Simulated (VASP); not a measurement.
VASP runs on ZnSe (zinc blende) share one base input (PBE GGA, plane waves, VASP's PBE PAW potentials (set 64)) and change the settings named in each case.

KPOINTS:
```
Automatic mesh
0
Gamma
7 7 7
0 0 0
```

### INCAR
```
GGA  =  PE   # PBE
ISMEAR  =  0   # Gaussian
ISIF  =  2
LCHARG  =  F
LASPH  =  T   # aspherical one-centre terms
LREAL  =  F
PREC  =  Accurate
NELM  =  100   # most electronic steps
EDIFF  =  1E-6   # SCF stop (eV)
ENCUT  =  400   # plane-wave cut-off (eV)
LWAVE  =  F
LMAXMIX  =  4   # l cut-off of mixed one-centre charges
SYSTEM  =  ZnSe
ALGO  =  Normal   # blocked Davidson
SIGMA  =  0.05   # width (eV)
```

### POSCAR
```
ZnSe
4.0894810
  0.0000000000   0.7071068431   0.7071068431
  0.7071068431   0.0000000000   0.7071068431
  0.7071068431   0.7071068431   0.0000000000
Zn Se
1 1
direct
  0.0000000000   0.0000000000   0.0000000000
  0.2500000000   0.2500000000   0.2500000000
```

POTCAR, in this order: Zn Se (PBE.64 set). Program: vasp_std.

```json
[
 {"change": "base run", "pressure (GPa)": "-1.43", "electronic steps": "13"},
 {"change": "ALGO = Fast", "pressure (GPa)": "-1.35", "electronic steps": "13"},
 {"change": "ALGO = VeryFast", "pressure (GPa)": "-1.36", "electronic steps": "19"},
 {"change": "ALGO = All", "pressure (GPa)": "-1.43", "electronic steps": "15"},
 {"change": "ALGO = Damped", "pressure (GPa)": "-1.43", "electronic steps": "21"},
 {"change": "ALGO = Conjugate", "pressure (GPa)": "-1.43", "electronic steps": "15"}
]
```

The compound is ZnSe in the zinc blende structure. The cell was not relaxed at this level. All six runs reach the same total energy to within 1E-6 eV, so the different pressures with ALGO = Fast and VeryFast are leftover convergence error, not another ground state: the stress converges more slowly than the energy, and EDIFF tests only the latter.
